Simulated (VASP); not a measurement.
```
SnSr3O
1.0
    5.09826     0.00000     0.00000
    0.00000     5.09826     0.00000
    0.00000     0.00000     5.09826
Sr Sn O
3 1 1
Direct
  0.50000   0.00000   0.50000
  0.00000   0.50000   0.50000
  0.50000   0.50000   0.00000
  0.00000   0.00000   0.00000
  0.50000   0.50000   0.50000
```

These are PBEsol GGA with spin-orbit coupling, VASP's PBE PAW potentials (set 64) (plane waves; VASP) values and carry that method's errors. Settings: 520 eV cut-off, 6×6×6 Γ-centred mesh, Gaussian smearing of 0.050 eV, potentials Sr_sv Sn_d O.

Question: The job: Sr$_{3}$SnO (space group Pm-3m), 5 atoms, PBEsol+SOC, static run, 520 eV, 6×6×6 Γ-centred mesh, then bands along a high-symmetry path (six segments of 8 k-points each) in the same run. Roughly how much core time does it take on a busy server core?

Answer: About 10 core-minutes (one run on a shared machine, a rough figure). It had 20 irreducible k-points, 60 bands, up to 7192 plane-wave coefficients per band (both spinor components together) and 15 electronic steps.

The structure comes from a computed database's Sr3SnO entry (Pm-3m); how it stands against other phases isn't given here. It was relaxed first.
